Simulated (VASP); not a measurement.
Computed with PBEsol GGA, VASP's PBE PAW potentials (set 64) (plane waves; VASP).

A VASP calculation is set up with these files.

**POSCAR**
```
La2O3
1
    1.9340544894    -3.3498804937    -0.0000000000
    1.9340544894     3.3498804937    -0.0000000000
    0.0000000000     0.0000000000     5.7842388233
La O
2 3
Direct
  0.3333330000   0.6666670000   0.2400850380
  0.6666670000   0.3333330000   0.7599149620
  0.0000000000   0.0000000000   0.0000000000
  0.3333330000   0.6666670000   0.6498545557
  0.6666670000   0.3333330000   0.3501454443
```

**KPOINTS**
```
kpoints
0
gamma
7 7 4
```

File KPOINTS_OPT:
```
k-points along high-symmetry lines
11
Line-mode
Reciprocal
  0.000000   0.000000   0.000000 ! GAMMA
  0.500000   0.000000   0.000000 ! M

  0.500000   0.000000   0.000000 ! M
  0.333333   0.333333   0.000000 ! K

  0.333333   0.333333   0.000000 ! K
  0.000000   0.000000   0.000000 ! GAMMA

  0.000000   0.000000   0.000000 ! GAMMA
  0.000000   0.000000   0.500000 ! A

  0.000000   0.000000   0.500000 ! A
  0.500000   0.000000   0.500000 ! L

  0.500000   0.000000   0.500000 ! L
  0.333333   0.333333   0.500000 ! H

  0.333333   0.333333   0.500000 ! H
  0.000000   0.000000   0.500000 ! A

  0.500000   0.000000   0.500000 ! L
  0.500000   0.000000   0.000000 ! M

  0.333333   0.333333   0.500000 ! H
  0.333333   0.333333   0.000000 ! K
```

INCAR:
```
# general
SYSTEM =La2O3
PREC   =Accurate
ENCUT  =520   # plane-wave cut-off (eV)
LREAL  =.False.
LASPH  =.True.

# electronic loop
EDIFF  =1E-7   # SCF stop (eV)
NELM   =100   # most electronic steps
ALGO   =Normal   # blocked Davidson
LMAXMIX=6   # l cut-off of mixed one-centre charges

# smearing
ISMEAR =0   # Gaussian
SIGMA  =0.05   # width (eV)

# functional
GGA    =PS   # PBEsol

# ions
ISIF   =2   # forces and stress, cell fixed

# output
LWAVE  =.True.
LCHARG =.False.
LORBIT =11
```

POTCAR, in this order: La O (PBE.64 set). Program: vasp_std.

What VASP printed:

**OSZICAR**
```
       N       E                     dE             d eps       ncg     rms          rms(c)
DAV:   1     0.477456477526E+03    0.47746E+03   -0.15675E+04  1352   0.260E+03
DAV:   2     0.874623723078E+02   -0.38999E+03   -0.38474E+03  2000   0.418E+02
DAV:   3    -0.304032113455E+02   -0.11787E+03   -0.11534E+03  2488   0.225E+02
DAV:   4    -0.475846391474E+02   -0.17181E+02   -0.17173E+02  2416   0.924E+01
DAV:   5    -0.485599189483E+02   -0.97528E+00   -0.97477E+00  2520   0.249E+01    0.144E+01
DAV:   6    -0.437176626151E+02    0.48423E+01   -0.41996E+01  2112   0.418E+01    0.760E+00
DAV:   7    -0.436461668284E+02    0.71496E-01   -0.41852E+00  2544   0.225E+01    0.373E+00
DAV:   8    -0.436006676806E+02    0.45499E-01   -0.47978E-01  2408   0.649E+00    0.115E+00
DAV:   9    -0.435896247003E+02    0.11043E-01   -0.76159E-02  2432   0.235E+00    0.365E-01
DAV:  10    -0.435907065926E+02   -0.10819E-02   -0.25976E-02  2192   0.122E+00    0.160E-01
DAV:  11    -0.435912215072E+02   -0.51491E-03   -0.62992E-03  2496   0.686E-01    0.109E-01
DAV:  12    -0.435913118056E+02   -0.90298E-04   -0.14513E-03  2360   0.278E-01    0.470E-02
DAV:  13    -0.435913220857E+02   -0.10280E-04   -0.61372E-04  2384   0.186E-01    0.211E-02
DAV:  14    -0.435913247813E+02   -0.26956E-05   -0.59554E-05  2576   0.802E-02    0.110E-02
DAV:  15    -0.435913259226E+02   -0.11413E-05   -0.88769E-06  2664   0.206E-02    0.681E-03
DAV:  16    -0.435913260824E+02   -0.15974E-06   -0.12470E-05  2360   0.248E-02    0.352E-03
DAV:  17    -0.435913262062E+02   -0.12382E-06   -0.20165E-06  2528   0.138E-02    0.177E-03
DAV:  18    -0.435913262444E+02   -0.38205E-07   -0.62974E-07  2080   0.631E-03
   1 F= -.43591326E+02 E0= -.43591326E+02  d E =-.274243E-18
       N       E                     dE             ncg
       N       E                     dE             ncg
       N       E                     dE             ncg
       N       E                     dE             ncg
```

**OUTCAR**
```
------------------------ aborting loop because EDIFF is reached ----------------------------------------
  FORCE on cell =-STRESS in cart. coord.  units (eV):
  Direction    XX          YY          ZZ          XY          YZ          ZX
  --------------------------------------------------------------------------------------
  Total        3.7465498      3.7465495      3.7568207     -0.0000000     -0.0000000     -0.0000000
  in kB       80.0880758     80.0880688     80.3076314     -0.0000000     -0.0000000     -0.0000000
  external PRESSURE =      80.1612586 kB  Pullay stress =       0.0000000 kB
  volume of cell :       74.95
      direct lattice vectors                 reciprocal lattice vectors
     1.934054489 -3.349880494  0.000000000     0.258524257 -0.149259056  0.000000000
     1.934054489  3.349880494  0.000000000     0.258524257  0.149259056  0.000000000
     0.000000000  0.000000000  5.784238823     0.000000000  0.000000000  0.172883595
 POSITION                                       TOTAL-FORCE (eV/Angst)
 -----------------------------------------------------------------------------------
      1.93405      1.11663      1.38871        -0.000000      0.000000     -0.003691
      1.93405     -1.11663      4.39553        -0.000000     -0.000000      0.003691
      0.00000      0.00000      0.00000         0.000000     -0.000000      0.000000
      1.93405      1.11663      3.75891        -0.000000     -0.000000      0.001966
      1.93405     -1.11663      2.02532         0.000000      0.000000     -0.001966
 -----------------------------------------------------------------------------------
    total drift:                                0.000000      0.000000      0.000000
  FREE ENERGIE OF THE ION-ELECTRON SYSTEM (eV)
  ---------------------------------------------------
  free  energy   TOTEN  =       -43.5913262444 eV

  energy  without entropy=      -43.5913262444  energy(sigma->0) =      -43.59132624

 total charge

# of ion       s       p       d       f       tot
--------------------------------------------------
    1        2.043   5.686   0.721   0.280   8.731
    2        2.043   5.686   0.721   0.280   8.731
    3        1.555   3.401   0.000   0.000   4.955
    4        1.570   3.469   0.000   0.000   5.040
    5        1.570   3.469   0.000   0.000   5.040
--------------------------------------------------
tot          8.782  21.712   1.443   0.560  32.496
```
(Selected blocks of OUTCAR.)

The compound is La2O3 in the a-type structure. This cell is one point of a volume scan, at 0.94 of the reference volume.
